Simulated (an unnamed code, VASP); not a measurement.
# HfTe2: VASP beside the unnamed code

Aim: how closely do two programs agree when they are given the same cell, functional and k mesh? The cell is taken from a series of runs on this material, whose earlier steps may have relaxed, scaled, displaced or heated it; both programs get it as it stands.

Calculated with the unnamed code; plane waves, with VASP 6.6.1 beside it; LDA.

### Step 1. Set-up

The cell holds 3 atoms: 1 Hf and 2 Te. Its edges and angles: a = 3.916 Å, b = 3.831 Å, c = 31.000 Å, α = 90.0°, β = 90.0°, γ = 120.7°. Vacuum lies along c.

### Step 2. VASP: zone-centre phonons, LDA

Second derivatives magnify differences that forces hide, and they need a tight electronic threshold.

Lines of VASP's logs that name or quote its potential files are left out.

The input, INCAR:

```
SYSTEM = HfTe2
PREC = Accurate
ENCUT = 500
EDIFF = 1E-08
NELM = 120
ISMEAR = 0
SIGMA = 0.02
LREAL = .FALSE.
ALGO = Normal
GGA = PW92
NBANDS = 17
LASPH = .TRUE.
LORBIT = 11
LWAVE = .FALSE.
LCHARG = .FALSE.
ISIF = 2
IBRION = 8
GGA_COMPAT = .FALSE.
EFERMI = MIDGAP
NELMDL = -8
KPAR = 2
```

The input, POSCAR:

```
HfTe2
1.0
    3.9159785178      0.0000000000      0.0000000000
   -1.9579892589      3.2925600749      0.0000000000
    0.0000000000      0.0000000000     31.0000000000
Hf Te
1 2
Direct
    0.3307913861      0.6615827721      0.3225806452
    0.6679376403      0.3358752805      0.3811009274
    0.6679376403      0.3358752805      0.2640603630
```

The input, KPOINTS:

```
Automatic mesh
0
Gamma
12 12 1
0 0 0
```

PAW data sets: Hf_pv and Te (LDA family, release 64).

The run is started by

```
$ mpirun -np 2 vasp_std
```

Numbers of over 12 decimals in the logs are rounded to 6 here.

Output:

```text
[banner, memory and clock lines left out]
running    2 mpi-ranks, on    1 nodes
 distrk:  each k-point on    1 cores,    2 groups
 distr:  one band on    1 cores,    1 groups

 POSCAR found type information on POSCAR HfTe
 POSCAR found :  2 types and       3 ions
|                                                                             |
|               ----> ADVICE to this user running VASP <----                  |
|                                                                             |
|     You enforced a specific xc type in the INCAR file but a different       |
|     [... a line on the potential file left out ...]
|     I HOPE YOU KNOW WHAT YOU ARE DOING!                                     |
|                                                                             |

 LDA part: xc-table for (Slater(with rela. corr.)+PW92), standard interpolation
 POSCAR, INCAR and KPOINTS ok, starting setup
 FFT: planning ... GRIDC
 FFT: planning ... GRID_SOFT
 FFT: planning ... GRID
 WAVECAR not read
 entering main loop
       N       E                     dE             d eps       ncg     rms          rms(c)
DAV:   1     0.944851905454E+02    0.94485E+02   -0.85680E+03  1830   0.865E+02
DAV:   2    -0.111123739487E+02   -0.10560E+03   -0.10360E+03  1972   0.148E+02
DAV:   3    -0.208475605078E+02   -0.97352E+01   -0.96981E+01  2161   0.446E+01
DAV:   4    -0.211019233054E+02   -0.25436E+00   -0.25407E+00  2407   0.798E+00
DAV:   5    -0.211047694801E+02   -0.28462E-02   -0.28452E-02  2287   0.910E-01
DAV:   6    -0.211048511809E+02   -0.81701E-04   -0.81698E-04  2391   0.108E-01
DAV:   7    -0.211048525827E+02   -0.14017E-05   -0.14017E-05  2310   0.156E-02
DAV:   8    -0.211048526222E+02   -0.39558E-07   -0.39508E-07  2403   0.201E-03    0.423E+01
DAV:   9    -0.202150597479E+02    0.88979E+00   -0.31945E+00  1596   0.744E+00    0.305E+01
DAV:  10    -0.201993501889E+02    0.15710E-01   -0.17950E+00  1832   0.642E+00    0.117E+01
DAV:  11    -0.200917303781E+02    0.10762E+00   -0.46134E-01  1782   0.298E+00    0.813E-01
DAV:  12    -0.200908644956E+02    0.86588E-03   -0.36186E-02  1924   0.900E-01    0.103E+00
DAV:  13    -0.200908768964E+02   -0.12401E-04   -0.59763E-03  1757   0.381E-01    0.353E-01
DAV:  14    -0.200908585232E+02    0.18373E-04   -0.98268E-04  1701   0.158E-01    0.286E-01
[...]
DAV:  27    -0.200916425410E+02   -0.47686E-06   -0.23554E-09  1609   0.256E-04    0.244E-04
DAV:  28    -0.200916434954E+02   -0.95446E-06   -0.11473E-08  1307   0.240E-04    0.285E-04
DAV:  29    -0.200916437724E+02   -0.27697E-06   -0.20523E-09  1506   0.163E-04    0.387E-04
DAV:  30    -0.200916439442E+02   -0.17183E-06   -0.47810E-10  1445   0.915E-05    0.310E-04
DAV:  31    -0.200916439897E+02   -0.45503E-07    0.49360E-10  1412   0.504E-05    0.104E-04
DAV:  32    -0.200916440093E+02   -0.19573E-07    0.68542E-10  1125   0.368E-05    0.127E-05
DAV:  33    -0.200916440193E+02   -0.10043E-07    0.72363E-10  1244   0.260E-05    0.354E-05
DAV:  34    -0.200916440213E+02   -0.19256E-08    0.79187E-10   808   0.101E-05
   1 F= -.20091644E+02 E0= -.20091644E+02  d E =-.275610E-08
 Linear response reoptimize wavefunctions to high precision
DAV:   1    -0.200916440222E+02   -0.93041E-09    0.78771E-10  1228   0.740E-06
DAV:   2    -0.200916440222E+02   -0.40927E-10    0.78728E-10   789   0.240E-06
 Linear response DOF=           6
 Linear response progress:
  Degree of freedom:   1/  6
       N       E                     dE             d eps       ncg     rms          rms(c)
RMM:   1    -0.212155792031E+00   -0.21216E+00    0.47847E+00  2720   0.128E+01
RMM:   2    -0.220883229335E+00   -0.87274E-02   -0.39186E-02  3838   0.122E+00    0.581E-01
[...]
RMM:   6    -0.220162172304E+00    0.21856E-04   -0.42537E-07  5674   0.957E-03    0.573E-03
RMM:   7    -0.220161797269E+00    0.37504E-06    0.19252E-06  5813   0.313E-03    0.416E-03
RMM:   8    -0.220160382086E+00    0.14152E-05    0.37713E-06  5840   0.120E-03    0.139E-03
RMM:   9    -0.220159360277E+00    0.10218E-05    0.25917E-06  6031   0.560E-04    0.130E-04
RMM:  10    -0.220159241909E+00    0.11837E-06    0.17311E-06  5882   0.253E-04    0.483E-05
RMM:  11    -0.220159129424E+00    0.11248E-06    0.65290E-07  6129   0.135E-04    0.380E-05
RMM:  12    -0.220159087508E+00    0.41917E-07    0.61084E-07  5896   0.794E-05    0.380E-05
RMM:  13    -0.220159045776E+00    0.41731E-07    0.26151E-07  5937   0.488E-05    0.145E-05
RMM:  14    -0.220158978819E+00    0.66958E-07    0.26592E-07  5963   0.348E-05    0.287E-05
RMM:  15    -0.220159020904E+00   -0.42086E-07    0.14532E-07  5485   0.217E-05    0.115E-05
RMM:  16    -0.220159019648E+00    0.12567E-08    0.11753E-07  4288   0.115E-05    0.121E-05
RMM:  17    -0.220159024492E+00   -0.48449E-08    0.74621E-08  3845   0.748E-06    0.147E-05
 first order change of Fermi-energy   0.78879E-03
 force on displaced ion       1 direction 1 :  -6.884  -0.000   0.000
 Linear response progress:
  Degree of freedom:   2/  6
       N       E                     dE             d eps       ncg     rms          rms(c)
RMM:   1    -0.211354496144E+00   -0.21135E+00    0.47965E+00  1576   0.129E+01
RMM:   2    -0.220241218658E+00   -0.88867E-02   -0.39296E-02  2236   0.122E+00    0.605E-01
[...]
RMM:   4    -0.263180906762E+00    0.34824E-03   -0.37939E-04  3167   0.879E-02    0.167E-01
RMM:   5    -0.262966842313E+00    0.21406E-03   -0.85658E-05  3214   0.447E-02    0.914E-02
RMM:   6    -0.262857433011E+00    0.10941E-03   -0.30557E-05  2900   0.296E-02    0.756E-03
RMM:   7    -0.262869526915E+00   -0.12094E-04   -0.35274E-05  3263   0.983E-03    0.106E-02
RMM:   8    -0.262870866844E+00   -0.13399E-05    0.26712E-05  3379   0.432E-03    0.945E-03
RMM:   9    -0.262877069955E+00   -0.62031E-05    0.27269E-05  3048   0.350E-03    0.129E-03
RMM:  10    -0.262875832566E+00    0.12374E-05    0.16912E-05  3213   0.187E-03    0.158E-03
RMM:  11    -0.262875322646E+00    0.50992E-06    0.15143E-05  3312   0.101E-03    0.179E-04
RMM:  12    -0.262874128322E+00    0.11943E-05    0.10211E-05  2801   0.936E-04    0.150E-03
RMM:  13    -0.262874487968E+00   -0.35965E-06    0.74349E-06  3194   0.432E-04    0.988E-04
RMM:  14    -0.262874497766E+00   -0.97982E-08    0.44770E-06  3163   0.249E-04    0.587E-04
RMM:  15    -0.262874309938E+00    0.18783E-06    0.29557E-06  2913   0.245E-04    0.451E-05
RMM:  16    -0.262874341597E+00   -0.31659E-07    0.17249E-06  3292   0.111E-04    0.175E-04
RMM:  17    -0.262874264167E+00    0.77431E-07    0.85244E-07  3185   0.788E-05    0.563E-05
RMM:  18    -0.262874222025E+00    0.42142E-07    0.55258E-07  3060   0.659E-05    0.205E-05
RMM:  19    -0.262874219211E+00    0.28144E-08    0.38883E-07  3300   0.291E-05    0.214E-05
RMM:  20    -0.262874217232E+00    0.19787E-08    0.18834E-07  2879   0.294E-05    0.189E-05
RMM:  21    -0.262874224550E+00   -0.73177E-08    0.13243E-07  2875   0.154E-05    0.387E-06
RMM:  22    -0.262874220560E+00    0.39893E-08    0.83459E-08  2784   0.115E-05    0.431E-06
 first order change of Fermi-energy   0.61565E-04
 force on displaced ion       1 direction 3 :  -0.000  -0.001 -12.007
 Linear response progress:
  Degree of freedom:   4/  6
       N       E                     dE             d eps       ncg     rms          rms(c)
RMM:   1    -0.439072458606E-01   -0.43907E-01    0.43696E-02  6166   0.103E+00
RMM:   2    -0.447177890890E-01   -0.81054E-03   -0.21189E-03  4606   0.242E-01    0.267E-01
RMM:   3    -0.448068497889E-01   -0.89061E-04   -0.27309E-04  4379   0.883E-02    0.166E-01
RMM:   4    -0.450193360891E-01   -0.21249E-03   -0.10305E-04  4221   0.528E-02    0.830E-03
RMM:   5    -0.450042957280E-01    0.15040E-04   -0.54035E-06  4640   0.135E-02    0.502E-03
RMM:   6    -0.449918931925E-01    0.12403E-04   -0.81595E-07  4547   0.492E-03    0.294E-03
RMM:   7    -0.449897100234E-01    0.21832E-05   -0.68404E-08  4819   0.142E-03    0.145E-03
RMM:   8    -0.449892485657E-01    0.46146E-06   -0.74295E-09  4999   0.430E-04    0.452E-04
RMM:   9    -0.449895100483E-01   -0.26148E-06    0.15134E-09  4857   0.150E-04    0.152E-04
RMM:  10    -0.449895636141E-01   -0.53566E-07   -0.33176E-10  4935   0.477E-05    0.305E-05
RMM:  11    -0.449895482470E-01    0.15367E-07    0.26184E-09  4859   0.136E-05    0.209E-05
RMM:  12    -0.449895151239E-01    0.33123E-07   -0.41348E-09  4333   0.956E-06    0.498E-06
RMM:  13    -0.449895173404E-01   -0.22165E-08   -0.66343E-10  4729   0.323E-06    0.126E-06
 first order change of Fermi-energy   0.19372E-03
 force on displaced ion       2 direction 1 :  -2.524   0.022  -0.003
 Linear response progress:
  Degree of freedom:   5/  6
       N       E                     dE             d eps       ncg     rms          rms(c)
RMM:   1    -0.433406689944E-01   -0.43341E-01    0.40742E-02  3563   0.102E+00
RMM:   2    -0.441974614619E-01   -0.85679E-03   -0.20708E-03  2690   0.238E-01    0.264E-01
RMM:   3    -0.442911435391E-01   -0.93682E-04   -0.25110E-04  2513   0.855E-02    0.162E-01
RMM:   4    -0.445130590010E-01   -0.22192E-03   -0.10276E-04  2453   0.523E-02    0.828E-03
RMM:   5    -0.444989953117E-01    0.14064E-04   -0.48343E-06  2681   0.133E-02    0.502E-03
RMM:   6    -0.444880843134E-01    0.10911E-04   -0.59998E-07  2627   0.479E-03    0.293E-03
RMM:   7    -0.444854367100E-01    0.26476E-05   -0.74560E-08  2872   0.140E-03    0.172E-03
RMM:   8    -0.444853548885E-01    0.81822E-07   -0.15991E-08  2806   0.501E-04    0.570E-04
RMM:   9    -0.444854271280E-01   -0.72239E-07   -0.62501E-09  2812   0.164E-04    0.129E-04
RMM:  10    -0.444855484148E-01   -0.12129E-06   -0.12038E-09  2823   0.698E-05    0.361E-05
RMM:  11    -0.444855342954E-01    0.14119E-07    0.10325E-09  2745   0.236E-05    0.294E-05
RMM:  12    -0.444855040679E-01    0.30228E-07    0.87463E-10  2607   0.141E-05    0.509E-06
RMM:  13    -0.444855109904E-01   -0.69225E-08   -0.15989E-09  2593   0.915E-06    0.334E-06
 first order change of Fermi-energy   0.55708E+00
 force on displaced ion       2 direction 2 :  -0.000  -2.053  -0.146
 Linear response progress:
  Degree of freedom:   6/  6
       N       E                     dE             d eps       ncg     rms          rms(c)
RMM:   1    -0.806126738428E-01   -0.80613E-01    0.62154E-02  3513   0.107E+00
RMM:   2    -0.805074681915E-01    0.10521E-03   -0.25106E-03  2784   0.257E-01    0.428E-01
RMM:   3    -0.802934522752E-01    0.21402E-03   -0.51118E-04  2479   0.106E-01    0.240E-01
RMM:   4    -0.802449727406E-01    0.48480E-04   -0.13844E-04  2420   0.530E-02    0.740E-02
RMM:   5    -0.802346387368E-01    0.10334E-04   -0.27324E-05  2534   0.242E-02    0.146E-02
RMM:   6    -0.802266854856E-01    0.79533E-05   -0.17071E-06  2622   0.742E-03    0.832E-03
RMM:   7    -0.802229021845E-01    0.37833E-05   -0.61676E-07  2658   0.365E-03    0.274E-03
RMM:   8    -0.802244237083E-01   -0.15215E-05   -0.69500E-08  2580   0.129E-03    0.215E-03
RMM:   9    -0.802261523662E-01   -0.17287E-05   -0.58167E-08  2707   0.835E-04    0.650E-04
RMM:  10    -0.802267937512E-01   -0.64139E-06   -0.22257E-08  2595   0.411E-04    0.219E-04
RMM:  11    -0.802274661298E-01   -0.67238E-06   -0.16178E-08  2647   0.298E-04    0.103E-04
RMM:  12    -0.802285032531E-01   -0.10371E-05   -0.51079E-08  2744   0.432E-04    0.212E-04
RMM:  13    -0.802286262402E-01   -0.12299E-06   -0.37602E-09  2815   0.136E-04    0.713E-05
RMM:  14    -0.802288973837E-01   -0.27114E-06   -0.54719E-09  2752   0.135E-04    0.734E-05
RMM:  15    -0.802289914032E-01   -0.94019E-07   -0.56435E-09  2832   0.130E-04    0.101E-04
RMM:  16    -0.802289822556E-01    0.91476E-08    0.14448E-09  2645   0.173E-05    0.546E-05
 first order change of Fermi-energy   0.96502E+00
 force on displaced ion       2 direction 3 :   0.000  -0.108  -8.983
 Linear response finished
```

Hardware: 2 MPI ranks of Intel Xeon Platinum 8488C (Sapphire Rapids), shared host.

OUTCAR, selected parts (step 2):

```text
ion  position               nearest neighbor table
   1  0.331  0.662  0.323-   2 2.87   3 2.87   2 2.88   3 2.88   2 2.88   3 2.88
   2  0.668  0.336  0.381-   1 2.87   1 2.88   1 2.88   3 3.63
   3  0.668  0.336  0.264-   1 2.87   1 2.88   1 2.88   2 3.63

  LATTYP: Found a base centered orthorhombic cell.
 ALAT       =     3.9159785178
 B/A-ratio  =     1.6816027258
 C/A-ratio  =     7.9162844891

 Subroutine GETGRP returns: Found  4 space group operations
 (whereof  2 operations were pure point group operations)

The static configuration has the point symmetry C_1h.
 The point group associated with its full space group is C_2v.

 Found     43 irreducible k-points:

   k-points           NKPTS =     43   k-points in BZ     NKDIM =     43   number of bands    NBANDS=     17

   dimension x,y,z NGX =    30 NGY =   28 NGZ =  240
   dimension x,y,z NGXF=    60 NGYF=   56 NGZF=  480

   ENCUT  =  500.0 eV  36.75 Ry    6.06 a.u.   7.14  6.98 56.52*2*pi/ulx,y,z

   NELECT =      22.0000    total number of electrons

 k-points in reciprocal lattice and weights: Automatic mesh
   0.00000000  0.00000000  0.00000000       0.007
   0.08333333  0.00000000  0.00000000       0.028
   0.16666667  0.00000000  0.00000000       0.028
   0.25000000  0.00000000  0.00000000       0.028
   0.33333333  0.00000000  0.00000000       0.028
   0.41666667  0.00000000  0.00000000       0.028
   0.50000000  0.00000000  0.00000000       0.014
   0.00000000  0.08333333  0.00000000       0.014
   0.08333333  0.08333333  0.00000000       0.028
[...]
0.16666667  0.41666667  0.00000000       0.014
   0.00000000  0.50000000  0.00000000       0.007

 average (electrostatic) potential at core
       1 -46.1852       2 -97.4475       3 -97.4475

  Total       -1.4615464     -0.5739049      0.0418927      0.0000000      0.0000000      0.0000000
  in kB       -5.8585143     -2.3004606      0.1679242      0.0000000      0.0000000      0.0000000
  external PRESSURE =      -2.6636836 kB  Pullay stress =       0.0000000 kB

  energy-cutoff  :      500.00
  volume of cell :      399.70
      direct lattice vectors                 reciprocal lattice vectors
     3.915978518  0.000000000  0.000000000     0.255364016  0.151857518  0.000000000
    -1.957989259  3.292560075  0.000000000     0.000000000  0.303715035  0.000000000
     0.000000000  0.000000000 31.000000000     0.000000000  0.000000000  0.032258065

 POSITION                                       TOTAL-FORCE (eV/Angst)
 -----------------------------------------------------------------------------------
      0.00000      2.17830     10.00000         0.000000     -0.001447      0.000000
      1.95799      1.10589     11.81413        -0.000000      0.000723      0.013395
      1.95799      1.10589      8.18587        -0.000000      0.000723     -0.013395
 -----------------------------------------------------------------------------------
    total drift:                               -0.000005     -0.000196     -0.000015

 Eigenvectors and eigenvalues of the dynamical matrix
 ----------------------------------------------------

   1 f  =    5.286179 THz    33.214044 2PiTHz  176.327960 cm-1    21.861871 meV
             X         Y         Z           dx          dy          dz
      0.000000  2.178301 10.000000    -0.000000   -0.000000   -0.767048
      1.957989  1.105890 11.814129     0.000000    0.011339    0.453531
      1.957989  1.105890  8.185871     0.000000   -0.011339    0.453531

   2 f  =    4.788335 THz    30.085994 2PiTHz  159.721652 cm-1    19.802952 meV
             X         Y         Z           dx          dy          dz
      0.000000  2.178301 10.000000    -0.000000   -0.027732   -0.000000
      1.957989  1.105890 11.814129     0.000000    0.016624    0.706639
      1.957989  1.105890  8.185871     0.000000    0.016624   -0.706639

   3 f  =    4.002281 THz    25.147074 2PiTHz  133.501730 cm-1    16.552098 meV
             X         Y         Z           dx          dy          dz
      0.000000  2.178301 10.000000    -0.767091   -0.000000    0.000000
      1.957989  1.105890 11.814129     0.453636    0.000000   -0.000000
      1.957989  1.105890  8.185871     0.453636    0.000000    0.000000

   4 f  =    3.685289 THz    23.155353 2PiTHz  122.928007 cm-1    15.241123 meV
             X         Y         Z           dx          dy          dz
      0.000000  2.178301 10.000000     0.000000   -0.766260    0.000000
      1.957989  1.105890 11.814129    -0.000000    0.453610   -0.025707
      1.957989  1.105890  8.185871    -0.000000    0.453610    0.025707

   5 f  =    1.754186 THz    11.021877 2PiTHz   58.513352 cm-1     7.254728 meV
             X         Y         Z           dx          dy          dz
      0.000000  2.178301 10.000000     0.000000   -0.000000   -0.000000
      1.957989  1.105890 11.814129     0.707107   -0.000000   -0.000000
      1.957989  1.105890  8.185871    -0.707107    0.000000   -0.000000

   6 f  =    1.502032 THz     9.437544 2PiTHz   50.102387 cm-1     6.211901 meV
             X         Y         Z           dx          dy          dz
      0.000000  2.178301 10.000000    -0.000000   -0.000000   -0.012315
      1.957989  1.105890 11.814129    -0.000000   -0.707016    0.007262
      1.957989  1.105890  8.185871     0.000000    0.707016    0.007262

   7 f/i=    0.000038 THz     0.000240 2PiTHz    0.001274 cm-1     0.000158 meV
             X         Y         Z           dx          dy          dz
      0.000000  2.178301 10.000000     0.641538    0.000000    0.000000
      1.957989  1.105890 11.814129     0.542416    0.000000    0.000000
      1.957989  1.105890  8.185871     0.542416    0.000000    0.000000

   8 f/i=    0.000402 THz     0.002525 2PiTHz    0.013404 cm-1     0.001662 meV
             X         Y         Z           dx          dy          dz
      0.000000  2.178301 10.000000     0.000000   -0.000000   -0.641472
      1.957989  1.105890 11.814129     0.000000    0.000015   -0.542454
      1.957989  1.105890  8.185871     0.000000   -0.000015   -0.542454

   9 f/i=    0.002228 THz     0.013996 2PiTHz    0.074303 cm-1     0.009212 meV
             X         Y         Z           dx          dy          dz
      0.000000  2.178301 10.000000     0.000000   -0.641932    0.000000
      1.957989  1.105890 11.814129     0.000000   -0.542182    0.000159
      1.957989  1.105890  8.185871     0.000000   -0.542182   -0.000159

 ELASTIC MODULI CONTR FROM IONIC RELAXATION (kBar)
 Direction    XX          YY          ZZ          XY          YZ          ZX
 --------------------------------------------------------------------------------
 XX         -43.0637     -8.4605    -95.1492      0.0000      0.0000      0.0000
 YY          -8.4605    -53.4993    -92.5977     -0.0000     -0.0000     -0.0000
 ZZ         -95.1492    -92.5977   -315.5971     -0.0000     -0.0000     -0.0000
 XY           0.0000     -0.0000     -0.0000    -14.4839      0.0000      0.0000
 YZ           0.0000     -0.0000     -0.0000      0.0000    -26.3070      0.0000
 ZX           0.0000     -0.0000     -0.0000      0.0000      0.0000    -36.7476
 --------------------------------------------------------------------------------
```

(Part 1 of 2 ends here.)

[Lines on the potential files, build, host, timing and source positions are cut from VASP's logs without a mark.]

[Logs are printed without paths, hosts, clocks, repeated set-up lines and the standing remarks that a program may print on its own settings, such as how far it seeks lower states.]

[Hosts, paths, dates, database ids (printed as entryN), source tags and the programs' standing remarks are cut or masked in the printed files.]

[VASP runs that did not converge can be left out without a line of their own.]
